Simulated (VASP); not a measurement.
HgS (relaxed from the zinc blende structure, space group F-43m) relaxed at rising pressure, in one space group throughout; other phases were not tried. The pressures are those reached. The numbers are results of PBEsol GGA, VASP's PBE PAW potentials (set 64) (plane waves; VASP 6.6.1), not measurements.

```
P (GPa)  V (Å³/atom)    k-mesh
-------  -----------  --------
-0.02         25.513  11×11×11
4.97          23.798  11×11×11
9.93          22.580  11×11×11
19.94         20.856  11×11×11
29.93         19.643  12×12×12
```

A change of mesh leaves a small step in the series.

**Question.** Fit an equation of state and predict the volume at 45.06 GPa.

**Answer.** Least squares on the third-order Birch-Murnaghan form, P = (3B0/2)(y⁷ − y⁵)[1 + (3/4)(B′ − 4)(y² − 1)] with y = (V0/V)^(1/3), gives V0 = 25.503 Å³/atom, B0 = 61 GPa and B′ = 4.8, and so 18.316 Å³/atom. The run gave 18.311 Å³/atom, -0.0 % from the fit.

Pressures at which the relaxation failed are left out.

The structure was generated: HgS was put into the zinc blende type (F-43m), which need not be its known phase.
